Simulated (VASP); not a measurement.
# Li3Zn (Pm-3m) in VASP: further runs, part 2 of 2

VASP 6.6.1. Earlier steps stand in the parts before.

## Step 3: Relaxation of cell and atoms, PBEsol+D3(BJ)

This run uses another cell than the first one, of 16.00 Å³/atom, 1.089 times its volume.

INCAR reads:

```
SYSTEM = Li3Zn
PREC = Accurate ; ENCUT = 600
EDIFF = 1E-6 ; ISMEAR = 1
SIGMA = 0.05 ; LREAL = .False.
LASPH = .True. ; NELM = 100
ALGO = Normal ; ISIF = 3
LWAVE = .False. ; LCHARG = .False.
GGA = PS ; IVDW = 12
IBRION = 2 ; NSW = 80
EDIFFG = -0.02
```

KPOINTS reads:

```
regular mesh
0
Gamma
  11 11 11
  0 0 0
```

POSCAR reads:

```
Li3Zn
1.0
    4.0000000000      0.0000000000      0.0000000000
    0.0000000000      4.0000000000      0.0000000000
    0.0000000000      0.0000000000      4.0000000000
Zn Li
1 3
Direct
    0.0000000000      0.0000000000      0.0000000000
    0.0000000000      0.5000000000      0.5000000000
    0.5000000000      0.0000000000      0.5000000000
    0.5000000000      0.5000000000      0.0000000000
```

Potentials or basis: VASP PAW PBE potentials, release 64 (Zn, Li_sv).

Command:

```sh
$ cat potpaw_PBE.64/Zn/POTCAR potpaw_PBE.64/Li_sv/POTCAR > POTCAR
$ mpirun -np 1 vasp_std > vasp.out
```

OUTCAR:

```text
SYSTEM = Li3Zn
   PREC = Accurate
   ENCUT = 600
   EDIFF = 1E-6
   ISMEAR = 1
   LREAL = .False.
   LASPH = .True.
   NELM = 100
   ISIF = 3
   GGA = PS
   IVDW = 12
   IBRION = 2
   NSW = 80
   EDIFFG = -0.02
 IVDW          = 12

 ion  position               nearest neighbor table
   1  0.000  0.000  0.000-
   2  0.000  0.500  0.500-
   3  0.500  0.000  0.500-
   4  0.500  0.500  0.000-

  LATTYP: Found a simple cubic cell.
 ALAT       =     4.0000000000

  Lattice vectors:

 A1 = (   4.0000000000,   0.0000000000,   0.0000000000)
 A2 = (   0.0000000000,   4.0000000000,   0.0000000000)
 A3 = (   0.0000000000,   0.0000000000,   4.0000000000)

Analysis of symmetry for initial positions (statically):
=====================================================================
 Subroutine PRICEL returns:
 Original cell was already a primitive cell.

 Routine SETGRP: Setting up the symmetry group for a
 simple cubic supercell.

 Subroutine GETGRP returns: Found 48 space group operations
 (whereof 48 operations were pure point group operations)
 out of a pool of 48 trial point group operations.

The static configuration has the point symmetry O_h .

Analysis of symmetry for dynamics (positions and initial velocities):
=====================================================================
 Subroutine PRICEL returns:
 Original cell was already a primitive cell.

 Routine SETGRP: Setting up the symmetry group for a
 simple cubic supercell.

 Subroutine GETGRP returns: Found 48 space group operations
 (whereof 48 operations were pure point group operations)
 out of a pool of 48 trial point group operations.

The dynamic configuration has the point symmetry O_h .

 Subroutine INISYM returns: Found 48 space group operations
 (whereof 48 operations are pure point group operations),
 and found     1 'primitive' translations

----------------------------------------------------------------------------------------

                                     Primitive cell

  volume of cell :      64.0000

  direct lattice vectors                    reciprocal lattice vectors
[... 111 lines left out ...]
     AMIX_MAG =   1.60;   BMIX_MAG =  1.00
  volume/ion in A,a.u.               =      16.00       107.97
  Fermi-wavevector in a.u.,A,eV,Ry     =   1.129158  2.133799 17.347389  1.274997
  Thomas-Fermi vector in A             =   2.265850
   LORBIT       =      0    0 simple, 1 ext, 2 COOP (PROOUT), +10 PAW based schemes
   GGA     = PS    functional components
   LHFCALC =     F    Hartree Fock is set to
   AEXX    =    0.0000 exact exchange contribution
   IVDW    =    12    specifies the selected vdW correction
   LEPSILON=     F    determine dielectric tensor
   LRPA    =     F    only Hartree local field effects (RPA)
 conjugate gradient relaxation of ions
 non-spin polarized calculation
 Methfessel and Paxton  Order N= 1 SIGMA  =   0.05
  energy-cutoff  :      600.00
  volume of cell :       64.00
 maximum number of plane-waves:      2179
 NGX is ok and might be reduce to    32
   NGX = 15   NGY = 15   NGZ = 15

--------------------------------------- Ionic step        1  -------------------------------------------

 number of electron      21.0000054 magnetization

 Free energy of the ion-electron system (eV)
  ---------------------------------------------------
  ext. energy  EPLUGINS =         0.00000000
  ---------------------------------------------------
  free energy    TOTEN  =        -7.73891566 eV

  energy without entropy =       -7.73884831  energy(sigma->0) =       -7.73889321

------------------------ aborting loop because EDIFF is reached ----------------------------------------

 Edisp (eV)   -0.87725

 E8    (eV) :    -0.5636
[... 117 lines left out ...]
--------------------------------------- Ionic step        4  -------------------------------------------

 number of electron      20.9999968 magnetization

 Free energy of the ion-electron system (eV)
  ---------------------------------------------------
  ext. energy  EPLUGINS =         0.00000000
  ---------------------------------------------------
  free energy    TOTEN  =        -7.69500732 eV

  energy without entropy =       -7.69524797  energy(sigma->0) =       -7.69508754

 E-fermi :   1.7547     XC(G=0):  -8.9206

 val. band max:        1.7462106282   @ k =   0.4545   0.3636   0.3636
 cond. band min:       1.7808083229   @ k =   0.3636   0.2727   0.1818
 fundamental gap:      0.0345976947
 Fermi energy:         1.7546664655

 k-point     1 :       0.0000    0.0000    0.0000
  band No.  band energies     occupation
      1     -43.4548      2.00000
      2     -43.3893      2.00000
      3     -43.3893      2.00000
      4      -5.3054      2.00000
      5      -5.3054      2.00000
      6      -5.2083      2.00000
      7      -5.2083      2.00000
      8      -5.2083      2.00000
      9      -4.3045      2.00000
     10       3.0348      0.00000
     11       3.0348      0.00000
     12       3.0348      0.00000
     13       5.6010      0.00000
     14       7.9875      0.00000
[... 377 lines left out ...]
      1     -43.4428      2.00000
      2     -43.3991      2.00000
      3     -43.3909      2.00000
      4      -5.2999      2.00000
      5      -5.2575      2.00000
      6      -5.2449      2.00000
      7      -5.2426      2.00000
      8      -5.2141      2.00000
      9      -3.6924      2.00000
     10       0.7148      2.00000
     11       3.2766      0.00000
     12       3.3944      0.00000
     13       6.8221      0.00000
     14       7.4096      0.00000

 [... further k-points ...]

------------------------ aborting loop because EDIFF is reached ----------------------------------------

 Edisp (eV)   -0.96116

 E8    (eV) :    -0.6177
[... 27 lines left out ...]
  FREE ENERGIE OF THE ION-ELECTRON SYSTEM (eV)
  ---------------------------------------------------
  free  energy   TOTEN  =        -8.6561699880 eV

  energy  without entropy=       -8.6564106379  energy(sigma->0) =       -8.65625020

 reached required accuracy - stopping structural energy minimisation
```

OSZICAR:

```text
N       E                     dE             d eps       ncg     rms          rms(c)
DAV:   1     0.910584656132E+02    0.91058E+02   -0.11171E+04  1568   0.184E+03
DAV:   2     0.506515569613E+01   -0.85993E+02   -0.84659E+02  1622   0.347E+02
[... 32 lines left out ...]
DAV:   1    -0.773291945591E+01   -0.25567E-01   -0.50572E-01  1778   0.998E+00    0.145E+00
DAV:   2    -0.770025316775E+01    0.32666E-01   -0.21639E-01  1922   0.724E+00    0.520E-01
DAV:   3    -0.769657710549E+01    0.36761E-02   -0.93131E-03  1910   0.136E+00    0.301E-01
DAV:   4    -0.769499896950E+01    0.15781E-02   -0.11588E-03  2192   0.290E-01    0.153E-02
DAV:   5    -0.769501098942E+01   -0.12020E-04   -0.25108E-04  2158   0.117E-01    0.104E-02
DAV:   6    -0.769500814505E+01    0.28444E-05   -0.93649E-06  1930   0.324E-02    0.506E-03
DAV:   7    -0.769500732238E+01    0.82267E-06   -0.11311E-06   940   0.120E-02
   4 F= -.86561700E+01 E0= -.86562502E+01  d E =-.400010E-01
```

CONTCAR:

```text
Li3Zn
   1.00000000000000
     3.8829448007392098    0.0000000000000000   -0.0000000000000000
    -0.0000000000000000    3.8829448007392098   -0.0000000000000000
    -0.0000000000000000    0.0000000000000000    3.8829448007392098
  Zn              Li
     1     3
Direct
     0.0000000000000000    0.0000000000000000    0.0000000000000000
     0.0000000000000000    0.5000000000000000    0.5000000000000000
     0.5000000000000000    0.0000000000000000    0.5000000000000000
     0.5000000000000000    0.5000000000000000    0.0000000000000000

  0.00000000E+00  0.00000000E+00  0.00000000E+00
  0.00000000E+00  0.00000000E+00  0.00000000E+00
  0.00000000E+00  0.00000000E+00  0.00000000E+00
  0.00000000E+00  0.00000000E+00  0.00000000E+00
```

Run time: 60 s. Hardware: 1 thread of Intel Xeon Platinum 8488C (Sapphire Rapids), shared host; peak memory 0.23 GiB.

What came out:

```yaml
Free_energy: -8.6562 eV
Relaxed_volume: 14.64 Å³/atom
Relaxed_cell: a = 3.883 Å, b = 3.883 Å, c = 3.883 Å, α = 90.00°, β = 90.00°, γ = 90.00°
Space_group_after_relaxing_to_0.05_Å: Pm-3m (No. 221)
Energy_gained_by_relaxing: 10.0 meV/atom
Ionic_steps: 4
Pressure_after_relaxing: 0.0 GPa
Band_gap_on_the_k_mesh: none (metal or under the smearing width)
Dispersion_energy_per_atom: -0.240 eV
```

Step by step:
```csv
step,energy change (eV),largest force (eV/Å),pressure (GPa),volume (Å³)
1,0.0000,0.0000,-2.15,64.00
2,-0.0225,0.0000,-1.48,62.03
3,-0.0388,0.0000,-0.37,59.36
4,-0.0400,0.0000,-0.03,58.54
```

Final structure:
```
Zn Li
1.0
     3.88294    0.00000    0.00000
     0.00000    3.88294    0.00000
     0.00000    0.00000    3.88294
Zn Li
1 3
Direct
  0.00000 0.00000 0.00000
  0.00000 0.50000 0.50000
  0.50000 0.00000 0.50000
  0.50000 0.50000 0.00000
```

Caveat: the cutoff is under 1.25 times the usual one of these potentials, so pressure, stress and relaxed cells hold a basis-set (Pulay) error; the PAW data sets were made with another functional, which shifts forces and pressure a little; pairwise dispersion overbinds metals, which lowers pressure and volume.

## Step 4: Relaxation of cell and atoms, PBEsol+D3(BJ), target pressure 5 GPa, at which the enthalpy is minimised

This run uses another cell than the first one, of 16.00 Å³/atom, 1.089 times its volume.

INCAR reads:

```
ALGO     = Normal         # electronic algorithm
EDIFF    = 1E-7           # SCF threshold, eV
EDIFFG   = -0.02          # ionic threshold
ENCUT    = 600            # plane-wave cutoff, eV
GGA      = PS             # functional
IBRION   = 2              # ionic algorithm
ISIF     = 3              # what is computed and relaxed
ISMEAR   = 1              # smearing method
IVDW     = 12             # dispersion correction
LASPH    = True           # aspherical terms in the spheres
LCHARG   = False          # write CHGCAR
LREAL    = False          # projectors in reciprocal space
LWAVE    = False          # write WAVECAR
NELM     = 100            # most SCF steps
NSW      = 80             # ionic steps
PREC     = Accurate       # precision mode
PSTRESS  = 50.0         
SIGMA    = 0.05           # smearing width, eV
```

KPOINTS reads:

```
k-points
0
Gamma
  11 11 11
```

POSCAR is that of step 3.

Command:

```sh
$ cat potpaw_PBE.64/Zn/POTCAR potpaw_PBE.64/Li_sv/POTCAR > POTCAR
$ mpirun -np 1 vasp_std > vasp.out
```

Run time: 74 s. Hardware: 1 thread of Intel Xeon Platinum 8488C (Sapphire Rapids), shared host; peak memory 0.23 GiB.

The run converged. Its results:

| Item | Value |
| --- | --- |
| Free energy | -8.5501 eV |
| Relaxed volume | 12.75 Å³/atom |
| Relaxed cell | a = 3.709 Å, b = 3.709 Å, c = 3.709 Å, α = 90.00°, β = 90.00°, γ = 90.00° |
| Space group after relaxing (to 0.05 Å) | Pm-3m (No. 221) |
| Energy change on relaxing (the enthalpy is what falls) | +16.5 meV/atom |
| Ionic steps | 4 |
| Pressure after relaxing | 5.1 GPa |
| Band gap on the k mesh | none (metal or under the smearing width) |
| Dispersion energy per atom | -0.276 eV |

Step by step:
```tsv
step	energy change (eV)	largest force (eV/Å)	pressure (GPa)	volume (Å³)
1	0.0000	0.0000	-2.15	64.00
2	-0.0389	0.0000	0.43	57.61
3	0.0297	0.0000	3.99	52.29
4	0.0661	0.0000	5.14	51.01
```

Final structure:
```cif
data_structure
_symmetry_space_group_name_H-M 'P 1'
_symmetry_Int_Tables_number 1
_cell_length_a 3.7088
_cell_length_b 3.7088
_cell_length_c 3.7088
_cell_angle_alpha 90.000
_cell_angle_beta 90.000
_cell_angle_gamma 90.000
_cell_volume 51.01
loop_
_atom_site_label
_atom_site_type_symbol
_atom_site_fract_x
_atom_site_fract_y
_atom_site_fract_z
_atom_site_occupancy
Zn1 Zn 0.00000 0.00000 0.00000 1
Li1 Li 0.00000 0.50000 0.50000 1
Li2 Li 0.50000 0.00000 0.50000 1
Li3 Li 0.50000 0.50000 0.00000 1
```

Levels at points of the mesh, in eV from the Fermi level:
```
           k point  band 8  band 9  band 10  band 11  band 12  band 13
(0.00, 0.00, 0.00)   -7.10   -6.43     1.31     1.31     1.31     4.50
```

Caveat: the cutoff is under 1.25 times the usual one of these potentials, so pressure, stress and relaxed cells hold a basis-set (Pulay) error; the cell is relaxed towards a set pressure, so the enthalpy falls and the energy may rise; the volume moved by over 15 % at a fixed basis, so the end points are rough; the PAW data sets were made with another functional, which shifts forces and pressure a little; pairwise dispersion overbinds metals, which lowers pressure and volume.

## Step 5: Relaxation of cell and atoms, PBEsol+D3(BJ), target pressure 10 GPa, at which the enthalpy is minimised

This run uses another cell than the first one, of 16.00 Å³/atom, 1.089 times its volume.

INCAR reads:

```
SYSTEM = Li3Zn
  PREC = Accurate
  ENCUT = 600
  EDIFF = 1E-6
  ISMEAR = 1
  SIGMA = 0.05
  LREAL = .False.
  LASPH = .True.
  NELM = 60
  ALGO = Normal
  ISIF = 3
  LWAVE = .False.
  LCHARG = .False.
  GGA = PS
  IVDW = 12
  IBRION = 2
  NSW = 80
  EDIFFG = -0.02
  PSTRESS = 100.0
```

KPOINTS reads:

```
regular mesh
0
Gamma
  11 11 11
  0 0 0
```

POSCAR is that of step 4.

Command:

```sh
$ cat potpaw_PBE.64/Zn/POTCAR potpaw_PBE.64/Li_sv/POTCAR > POTCAR
$ mpirun -np 1 vasp_std > vasp.out
```

Run time: 70 s. Hardware: 1 thread of Intel Xeon Platinum 8488C (Sapphire Rapids), shared host; peak memory 0.22 GiB.

The run converged. Its results:

* Free energy: -8.3556 eV
* Relaxed volume: 11.70 Å³/atom
* Relaxed cell: a = 3.604 Å, b = 3.604 Å, c = 3.604 Å, α = 90.00°, β = 90.00°, γ = 90.00°
* Space group after relaxing (to 0.05 Å): Pm-3m (No. 221)
* Energy change on relaxing (the enthalpy is what falls): +65.1 meV/atom
* Ionic steps: 4
* Pressure after relaxing: 10.0 GPa
* Band gap on the k mesh: none (metal or under the smearing width)
* Dispersion energy per atom: -0.302 eV

Step by step:
| step | energy change (eV) | largest force (eV/Å) | pressure (GPa) | volume (Å³) |
| --- | --- | --- | --- | --- |
| 1 | 0.0000 | 0.0000 | -2.15 | 64.00 |
| 2 | 0.0052 | 0.0000 | 3.00 | 53.41 |
| 3 | 0.2111 | 0.0000 | 8.96 | 47.65 |
| 4 | 0.2605 | 0.0000 | 9.97 | 46.81 |

Final structure:
```xyz
4
Lattice="3.6039 0.0000 0.0000 0.0000 3.6039 0.0000 0.0000 0.0000 3.6039" Properties=species:S:1:pos:R:3 pbc="T T T"
Zn    0.0000    0.0000    0.0000
Li    0.0000    1.8020    1.8020
Li    1.8020    0.0000    1.8020
Li    1.8020    1.8020    0.0000
```

Levels at points of the mesh, in eV from the Fermi level:
```tsv
k point	band 7	band 8	band 9	band 10	band 11	band 12	band 13	band 14
(0.00, 0.00, 0.00)	-7.21	-7.21	-6.67	1.33	1.33	1.33	4.93	7.30
```

Caveat: the cutoff is under 1.25 times the usual one of these potentials, so pressure, stress and relaxed cells hold a basis-set (Pulay) error; the cell is relaxed towards a set pressure, so the enthalpy falls and the energy may rise; the volume moved by over 15 % at a fixed basis, so the end points are rough; the PAW data sets were made with another functional, which shifts forces and pressure a little; pairwise dispersion overbinds metals, which lowers pressure and volume.

## Step 6: Relaxation of cell and atoms, PBEsol+D3(BJ), target pressure 20 GPa, at which the enthalpy is minimised

This run uses another cell than the first one, of 16.00 Å³/atom, 1.089 times its volume.

INCAR reads:

```
SYSTEM = Li3Zn
ALGO = Normal
EDIFF = 1E-6
EDIFFG = -0.02
ENCUT = 600
GGA = PS
IBRION = 2
ISIF = 3
ISMEAR = 1
IVDW = 12
LASPH = .True.
LCHARG = .False.
LREAL = .False.
LWAVE = .False.
NELM = 80
NSW = 80
PREC = Accurate
PSTRESS = 200.0
SIGMA = 0.05
```

KPOINTS reads:

```
k-points
0
Gamma
  11 11 11
  0 0 0
```

POSCAR is that of step 5.

Potentials or basis: VASP PAW PBE potentials, release 64 (Zn, Li_sv).

Command:

```sh
$ cat potpaw_PBE.64/Zn/POTCAR potpaw_PBE.64/Li_sv/POTCAR > POTCAR
$ mpirun -np 1 vasp_std > vasp.out
```

It took 66 s on 1 thread of Intel Xeon Platinum 8488C (Sapphire Rapids), shared host; peak memory 0.23 GiB.

It converged, with:

| Property | Result |
| --- | --- |
| Free energy | -7.8457 eV |
| Relaxed volume | 10.30 Å³/atom |
| Relaxed cell | a = 3.454 Å, b = 3.454 Å, c = 3.454 Å, α = 90.00°, β = 90.00°, γ = 90.00° |
| Space group after relaxing (to 0.05 Å) | Pm-3m (No. 221) |
| Energy change on relaxing (the enthalpy is what falls) | +192.6 meV/atom |
| Ionic steps | 4 |
| Pressure after relaxing | 20.1 GPa |
| Band gap on the k mesh | none (metal or under the smearing width) |
| Dispersion energy per atom | -0.343 eV |

The path:
| step | energy change (eV) | largest force (eV/Å) | pressure (GPa) | volume (Å³) |
| --- | --- | --- | --- | --- |
| 1 | 0.0000 | 0.0000 | -2.15 | 64.00 |
| 2 | 0.3408 | 0.0000 | 11.76 | 45.62 |
| 3 | 0.6794 | 0.0000 | 18.41 | 41.97 |
| 4 | 0.7704 | 0.0000 | 20.05 | 41.21 |

Final structure:
```
CELL_PARAMETERS angstrom
3.45413 0.00000 0.00000
0.00000 3.45413 0.00000
0.00000 0.00000 3.45413
ATOMIC_POSITIONS crystal
Zn 0.00000 0.00000 0.00000
Li 0.00000 0.50000 0.50000
Li 0.50000 0.00000 0.50000
Li 0.50000 0.50000 0.00000
```

Levels at points of the mesh, in eV from the Fermi level:
| k point | band 6 | band 7 | band 8 | band 9 | band 10 | band 11 | band 12 | band 13 | band 14 |
| --- | --- | --- | --- | --- | --- | --- | --- | --- | --- |
| (0.00, 0.00, 0.00) | -7.39 | -7.39 | -7.39 | -6.99 | 1.36 | 1.36 | 1.36 | 5.60 | 8.00 |

Caveat: the cutoff is under 1.25 times the usual one of these potentials, so pressure, stress and relaxed cells hold a basis-set (Pulay) error; the cell is relaxed towards a set pressure, so the enthalpy falls and the energy may rise; the volume moved by over 15 % at a fixed basis, so the end points are rough; the PAW data sets were made with another functional, which shifts forces and pressure a little; pairwise dispersion overbinds metals, which lowers pressure and volume.

## Step 7: The runs side by side

| task | cell | cutoff (eV) | target pressure | gap on the mesh (eV) | pressure (GPa) |
| --- | --- | --- | --- | --- | --- |
| single point | Pm-3m, 14.69 Å³/atom | 520 | - | none | - |
| relaxation of cell and atoms | relaxed | 600 | - | none | 0.0 |
| relaxation of cell and atoms | relaxed to 5 GPa | 600 | 5 GPa | none | 5.1 |
| relaxation of cell and atoms | relaxed to 10 GPa | 600 | 10 GPa | none | 10.0 |
| relaxation of cell and atoms | relaxed to 20 GPa | 600 | 20 GPa | none | 20.1 |

Alike in all rows: level PBEsol+D3(BJ); potentials or basis VASP PAW PBE potentials, release 64 (Zn, Li_sv); no spin polarisation; k mesh 11 × 11 × 11; smearing methfessel-paxton 0.05 eV.

Caveats: the cutoff is under 1.25 times the usual one of these potentials, so pressure, stress and relaxed cells hold a basis-set (Pulay) error; the PAW data sets were made with another functional, which shifts forces and pressure a little; pairwise dispersion overbinds metals, which lowers pressure and volume; the cell is relaxed towards a set pressure, so the enthalpy falls and the energy may rise (some runs); the volume moved by over 15 % at a fixed basis, so the end points are rough (some runs).

Total energies depend on the potentials used, so only differences within one code and one set of settings carry meaning.
